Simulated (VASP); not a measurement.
Level of theory: modified Becke-Johnson potential (mBJ), VASP's PBE PAW potentials (set 64) (plane waves; VASP).

VASP ran on this input.

POSCAR:
```
BaTiO3
1
    4.0080567871     0.0000000000     0.0000000000
    0.0000000000     4.0083374008     0.0000000000
    0.0000000000     0.0000000000     4.0134006829
Ba Ti O
1 1 3
Direct
  0.0000000000   0.0000000000   0.0033476083
  0.5000000000   0.5000000000   0.5177096760
  0.5000000000   0.5000000000   0.9786154394
  0.0000000000   0.5000000000   0.4884008430
  0.5000000000   0.0000000000   0.4883024334
```

File KPOINTS_OPT:
```
k-points along high-symmetry lines
15
Line-mode
Reciprocal
  0.000000   0.000000   0.000000 ! GAMMA
  0.500000   0.500000   0.000000 ! S

  0.000000   0.000000   0.000000 ! GAMMA
  0.000000   0.000000   0.500000 ! Z

  0.000000   0.000000   0.000000 ! GAMMA
  0.500000   0.000000   0.000000 ! X

  0.000000   0.000000   0.000000 ! GAMMA
  0.000000   0.500000   0.000000 ! Y

  0.000000   0.000000   0.000000 ! GAMMA
  0.500000   0.000000   0.500000 ! U

  0.000000   0.000000   0.000000 ! GAMMA
  0.000000   0.500000   0.500000 ! T

  0.500000   0.500000   0.000000 ! S
  0.500000   0.500000   0.500000 ! R

  0.000000   0.000000   0.500000 ! Z
  0.500000   0.500000   0.500000 ! R
```

### INCAR
```
SYSTEM = BaTiO3
PREC = Accurate
ENCUT = 520
EDIFF = 1E-6
NELM = 200
ALGO = Normal
LREAL = .FALSE.
LASPH = .TRUE.
ISMEAR = 0
SIGMA = 0.05
METAGGA = MBJ
LMIXTAU = .TRUE.
LMAXMIX = 4
LWAVE = .FALSE.
LCHARG = .FALSE.
LORBIT = 11
ISIF = 0
```

KPOINTS:
```
K-points
0
gamma
  6 6 6
```

POTCAR, in this order: Ba_sv Ti_sv O (PBE.64 set). Program: vasp_std. Read from the step before: WAVECAR.

Output of the run:

### OSZICAR
```
...
DAV: 114     0.472840946050E+03    0.68965E+01   -0.84176E+01  3336   0.680E+01    0.500E+00
DAV: 115     0.480069256466E+03    0.72283E+01   -0.79574E+01  3464   0.649E+01    0.403E+00
DAV: 116     0.353771644534E+03   -0.12630E+03   -0.11177E+03  4432   0.225E+02    0.191E+01
DAV: 117     0.490132884646E+03    0.13636E+03   -0.10760E+03  3360   0.167E+02    0.495E+00
DAV: 118     0.395822135364E+03   -0.94311E+02   -0.71147E+02  5048   0.207E+02    0.173E+01
DAV: 119     0.489819081263E+03    0.93997E+02   -0.89688E+02  3584   0.136E+02    0.680E+00
DAV: 120     0.476717944123E+03   -0.13101E+02   -0.11471E+02  3736   0.911E+01    0.468E+00
DAV: 121     0.458868101667E+03   -0.17850E+02   -0.16526E+02  4184   0.223E+02    0.845E+00
DAV: 122     0.481339000486E+03    0.22471E+02   -0.25856E+02  3480   0.920E+01    0.414E+00
DAV: 123     0.481728473720E+03    0.38947E+00   -0.97859E+00  3456   0.216E+01    0.402E+00
DAV: 124     0.479732255718E+03   -0.19962E+01   -0.26235E+01  3176   0.122E+02    0.497E+00
DAV: 125     0.481041595407E+03    0.13093E+01   -0.27306E+01  3280   0.444E+01    0.471E+00
DAV: 126     0.445060973856E+03   -0.35981E+02   -0.27883E+02  4296   0.129E+02    0.942E+00
DAV: 127     0.484527111165E+03    0.39466E+02   -0.46554E+02  3168   0.122E+02    0.443E+00
DAV: 128     0.481816945365E+03   -0.27102E+01   -0.41222E+01  3320   0.510E+01    0.409E+00
DAV: 129     0.481275361631E+03   -0.54158E+00   -0.68318E+00  3184   0.223E+01    0.437E+00
DAV: 130     0.481967882967E+03    0.69252E+00   -0.45611E+00  3080   0.223E+01    0.403E+00
DAV: 131     0.467420813643E+03   -0.14547E+02   -0.14982E+02  3688   0.973E+01    0.690E+00
DAV: 132     0.483245552928E+03    0.15825E+02   -0.13396E+02  3328   0.920E+01    0.372E+00
DAV: 133     0.481298025961E+03   -0.19475E+01   -0.14001E+01  3200   0.336E+01    0.384E+00
DAV: 134     0.476659083648E+03   -0.46389E+01   -0.47103E+01  3072   0.580E+01    0.518E+00
DAV: 135     0.481300339246E+03    0.46413E+01   -0.71372E+01  3288   0.216E+02    0.501E+00
DAV: 136     0.483215778515E+03    0.19154E+01   -0.23038E+01  3072   0.528E+01    0.417E+00
DAV: 137     0.481366919433E+03   -0.18489E+01   -0.21403E+01  3072   0.608E+01    0.504E+00
DAV: 138     0.299845542317E+03   -0.18152E+03   -0.19072E+03  4632   0.362E+02    0.229E+01
DAV: 139     0.508387933583E+03    0.20854E+03   -0.13326E+03  3984   0.294E+02    0.556E+00
DAV: 140     0.452933720857E+03   -0.55454E+02   -0.57191E+02  3384   0.231E+02    0.866E+00
DAV: 141     0.471713860145E+03    0.18780E+02   -0.16371E+02  3536   0.110E+02    0.644E+00
DAV: 142     0.479768606643E+03    0.80547E+01   -0.13166E+02  3912   0.826E+01    0.488E+00
DAV: 143     0.438096432660E+03   -0.41672E+02   -0.33439E+02  4632   0.128E+02    0.110E+01
DAV: 144     0.484819018889E+03    0.46723E+02   -0.62435E+02  3600   0.130E+02    0.421E+00
DAV: 145     0.422546254276E+03   -0.62273E+02   -0.59197E+02  5392   0.186E+02    0.147E+01
DAV: 146     0.481860629704E+03    0.59314E+02   -0.56371E+02  3504   0.143E+02    0.829E+00
DAV: 147     0.462005235334E+03   -0.19855E+02   -0.19892E+02  3096   0.142E+02    0.680E+00
DAV: 148     0.461785039557E+03   -0.22020E+00   -0.20665E+02  4000   0.108E+02    0.683E+00
DAV: 149    -0.508922201502E+03   -0.97071E+03   -0.77226E+03  5080   0.656E+02    0.334E+01
DAV: 150     0.505619882043E+03    0.10145E+04   -0.28399E+03  4560   0.405E+02    0.117E+01
DAV: 151     0.440690607568E+03   -0.64929E+02   -0.77563E+02  3728   0.245E+02    0.949E+00
DAV: 152     0.474069144748E+03    0.33379E+02   -0.36702E+02  3840   0.115E+02    0.585E+00
DAV: 153     0.406631723253E+03   -0.67437E+02   -0.63937E+02  4640   0.194E+02    0.140E+01
DAV: 154     0.429446401968E+03    0.22815E+02   -0.10054E+03  3656   0.326E+02    0.117E+01
DAV: 155     0.471613854969E+03    0.42167E+02   -0.35966E+02  3792   0.138E+02    0.732E+00
DAV: 156     0.478572563147E+03    0.69587E+01   -0.19271E+02  3600   0.625E+02    0.418E+00
DAV: 157     0.480462188232E+03    0.18896E+01   -0.64668E+01  3872   0.575E+01    0.395E+00
DAV: 158     0.477024846770E+03   -0.34373E+01   -0.12590E+02  3448   0.923E+02    0.504E+00
DAV: 159     0.451787066056E+03   -0.25238E+02   -0.38863E+02  4624   0.175E+02    0.819E+00
DAV: 160     0.477804420593E+03    0.26017E+02   -0.44924E+02  3544   0.197E+02    0.602E+00
DAV: 161     0.426622997190E+03   -0.51181E+02   -0.50806E+02  4216   0.173E+02    0.123E+01
DAV: 162     0.490244253709E+03    0.63621E+02   -0.70643E+02  3776   0.486E+02    0.374E+00
DAV: 163     0.430345819890E+03   -0.59898E+02   -0.48729E+02  5040   0.218E+02    0.115E+01
DAV: 164     0.481641086281E+03    0.51295E+02   -0.72518E+02  3728   0.142E+02    0.496E+00
DAV: 165     0.479521572575E+03   -0.21195E+01   -0.89795E+01  4008   0.597E+01    0.375E+00
DAV: 166    -0.834586293341E+03   -0.13141E+04   -0.13121E+04  5160   0.123E+03    0.349E+01
DAV: 167    -0.196742989633E+05   -0.18840E+05   -0.17729E+05  3960   0.177E+04    0.877E+01
DAV: 168     0.563763102914E+03    0.20238E+05   -0.66218E+03  4160   0.610E+02    0.256E+01
DAV: 169     0.465033152968E+03   -0.98730E+02   -0.95448E+02  3128   0.210E+02    0.119E+01
DAV: 170     0.321178649222E+03   -0.14385E+03   -0.15275E+03  5080   0.371E+02    0.190E+01
DAV: 171     0.494847380729E+03    0.17367E+03   -0.99157E+02  4504   0.249E+02    0.473E+00
DAV: 172     0.455842261045E+03   -0.39005E+02   -0.26341E+02  3432   0.145E+02    0.713E+00
DAV: 173     0.474621816714E+03    0.18780E+02   -0.12719E+02  4008   0.805E+01    0.488E+00
DAV: 174     0.385961227873E+03   -0.88661E+02   -0.71525E+02  3864   0.200E+02    0.160E+01
DAV: 175     0.479805019936E+03    0.93844E+02   -0.68102E+02  3736   0.145E+02    0.663E+00
DAV: 176     0.473423830434E+03   -0.63812E+01   -0.10145E+02  3488   0.748E+01    0.424E+00
DAV: 177    -0.745407003360E+02   -0.54796E+03   -0.50993E+03  4760   0.621E+02    0.288E+01
DAV: 178     0.494259210017E+03    0.56880E+03   -0.20688E+03  4336   0.262E+02    0.821E+00
DAV: 179     0.184977649478E+03   -0.30928E+03   -0.26692E+03  4824   0.395E+02    0.267E+01
DAV: 180     0.498532512275E+03    0.31355E+03   -0.19215E+03  4120   0.291E+02    0.677E+00
DAV: 181     0.440156279781E+03   -0.58376E+02   -0.51268E+02  3656   0.228E+02    0.112E+01
DAV: 182     0.313012071348E+03   -0.12714E+03   -0.20512E+03  4664   0.452E+02    0.223E+01
DAV: 183     0.488659499077E+03    0.17565E+03   -0.16677E+03  3304   0.191E+02    0.561E+00
DAV: 184     0.323920841603E+03   -0.16474E+03   -0.12697E+03  4608   0.239E+02    0.228E+01
DAV: 185     0.495903462122E+03    0.17198E+03   -0.12011E+03  4136   0.546E+02    0.533E+00
DAV: 186     0.372521100383E+03   -0.12338E+03   -0.92787E+02  4568   0.276E+02    0.151E+01
DAV: 187     0.477300252462E+03    0.10478E+03   -0.83407E+02  3384   0.169E+02    0.589E+00
DAV: 188     0.421612530689E+03   -0.55688E+02   -0.52533E+02  4352   0.190E+02    0.119E+01
DAV: 189     0.482843166628E+03    0.61231E+02   -0.60191E+02  3528   0.331E+02    0.471E+00
DAV: 190     0.476047927032E+03   -0.67952E+01   -0.82765E+01  4376   0.734E+01    0.440E+00
DAV: 191    -0.653337507487E+03   -0.11294E+04   -0.10520E+04  5224   0.791E+02    0.352E+01
DAV: 192     0.489115581965E+03    0.11425E+04   -0.25844E+03  4792   0.695E+02    0.136E+01
DAV: 193     0.473474432720E+03   -0.15641E+02   -0.30270E+02  3928   0.133E+02    0.539E+00
DAV: 194     0.392547972834E+03   -0.80926E+02   -0.90538E+02  5160   0.242E+02    0.156E+01
DAV: 195     0.464560962952E+03    0.72013E+02   -0.50992E+02  3920   0.202E+02    0.883E+00
DAV: 196     0.477264088078E+03    0.12703E+02   -0.40591E+02  4256   0.271E+02    0.586E+00
DAV: 197     0.479719970960E+03    0.24559E+01   -0.19651E+02  3648   0.102E+02    0.338E+00
DAV: 198     0.477145622159E+03   -0.25743E+01   -0.55165E+01  3352   0.752E+01    0.354E+00
DAV: 199     0.479374740669E+03    0.22291E+01   -0.21193E+01  3608   0.371E+01    0.279E+00
DAV: 200     0.479422622623E+03    0.47882E-01   -0.14506E+00  3904   0.154E+01
   1 F= 0.47942262E+03 E0= 0.47942262E+03  d E =-.639735E-12
       N       E                     dE             ncg
       N       E                     dE             ncg
```

File OUTCAR:
```
------------------------ aborting loop EDIFF was not reached (unconverged)  ----------------------------
  volume of cell :       64.48
      direct lattice vectors                 reciprocal lattice vectors
     4.008056787  0.000000000  0.000000000     0.249497463  0.000000000  0.000000000
     0.000000000  4.008337401  0.000000000     0.000000000  0.249479996  0.000000000
     0.000000000  0.000000000  4.013400683     0.000000000  0.000000000  0.249165254
 POSITION                                       TOTAL-FORCE (eV/Angst)
 -----------------------------------------------------------------------------------
      0.00000      0.00000      0.01344         0.000000      0.000000      3.432587
      2.00403      2.00417      2.07778         0.000000      0.000000      0.673582
      2.00403      2.00417      3.92758         0.000000      0.000000     -1.346598
      0.00000      2.00417      1.96015         0.000000      0.000000     -1.877359
      2.00403      0.00000      1.95975         0.000000      0.000000     -0.882212
 -----------------------------------------------------------------------------------
    total drift:                               -0.000000      0.000000      5.947021
  FREE ENERGIE OF THE ION-ELECTRON SYSTEM (eV)
  ---------------------------------------------------
  free  energy   TOTEN  =       479.4226226226 eV

  energy  without entropy=      479.4226226226  energy(sigma->0) =      479.42262262

     CMBJ =    1.0000

     CMBJA=   -0.0120

     CMBJB=    1.0230

     CMBJE=    0.5000

    CMBJ =    2.0000

 total charge

# of ion       s       p       d       tot
------------------------------------------
    1        2.181   6.181   0.170   8.532
    2        2.215   6.226   1.392   9.833
    3        1.736   3.900   0.000   5.635
    4        1.729   3.905   0.000   5.634
    5        1.730   3.901   0.000   5.631
--------------------------------------------------
tot          9.591  24.113   1.562  35.265
```
(Selected blocks of OUTCAR.)

stdout:
```
...
DAV: 186     0.372521100383E+03   -0.12338E+03   -0.92787E+02  4568   0.276E+02    0.151E+01
DAV: 187     0.477300252462E+03    0.10478E+03   -0.83407E+02  3384   0.169E+02    0.589E+00
DAV: 188     0.421612530689E+03   -0.55688E+02   -0.52533E+02  4352   0.190E+02    0.119E+01
DAV: 189     0.482843166628E+03    0.61231E+02   -0.60191E+02  3528   0.331E+02    0.471E+00
DAV: 190     0.476047927032E+03   -0.67952E+01   -0.82765E+01  4376   0.734E+01    0.440E+00
DAV: 191    -0.653337507487E+03   -0.11294E+04   -0.10520E+04  5224   0.791E+02    0.352E+01
DAV: 192     0.489115581965E+03    0.11425E+04   -0.25844E+03  4792   0.695E+02    0.136E+01
DAV: 193     0.473474432720E+03   -0.15641E+02   -0.30270E+02  3928   0.133E+02    0.539E+00
DAV: 194     0.392547972834E+03   -0.80926E+02   -0.90538E+02  5160   0.242E+02    0.156E+01
DAV: 195     0.464560962952E+03    0.72013E+02   -0.50992E+02  3920   0.202E+02    0.883E+00
DAV: 196     0.477264088078E+03    0.12703E+02   -0.40591E+02  4256   0.271E+02    0.586E+00
DAV: 197     0.479719970960E+03    0.24559E+01   -0.19651E+02  3648   0.102E+02    0.338E+00
DAV: 198     0.477145622159E+03   -0.25743E+01   -0.55165E+01  3352   0.752E+01    0.354E+00
DAV: 199     0.479374740669E+03    0.22291E+01   -0.21193E+01  3608   0.371E+01    0.279E+00
DAV: 200     0.479422622623E+03    0.47882E-01   -0.14506E+00  3904   0.154E+01

 -----------------------------------------------------------------------------
|                                                                             |
|           W    W    AA    RRRRR   N    N  II  N    N   GGGG   !!!           |
|           W    W   A  A   R    R  NN   N  II  NN   N  G    G  !!!           |
|           W    W  A    A  R    R  N N  N  II  N N  N  G       !!!           |
|           W WW W  AAAAAA  RRRRR   N  N N  II  N  N N  G  GGG   !            |
|           WW  WW  A    A  R   R   N   NN  II  N   NN  G    G                |
|           W    W  A    A  R    R  N    N  II  N    N   GGGG   !!!           |
|                                                                             |
|     The electronic self-consistency was not achieved in the given           |
|     number of steps (NELM). The forces and other quantities evaluated       |
|     might not be reliable so examine the results carefully. If you find     |
|     spurious results, we suggest increasing NELM, if you were close to      |
|     convergence or switching to a different ALGO or adjusting the           |
|     density mixing parameters otherwise.                                    |
|                                                                             |
 -----------------------------------------------------------------------------

   1 F= 0.47942262E+03 E0= 0.47942262E+03  d E =-.639735E-12
 Start KPOINTS_OPT (optional k-point list driver)
k-point batch [1-64\120]
       N       E                     dE             ncg
k-point batch [65-120\120]
       N       E                     dE             ncg
```

The run did not converge; its last values are not results.

mBJ is a potential without an energy functional, so even a converged run would give only levels, not energies or forces. Here the levels don't count either.

The compound is BaTiO3 in the tetragonal perovskite structure. This cell is a film held at an in-plane strain of +1 % and +1 %.
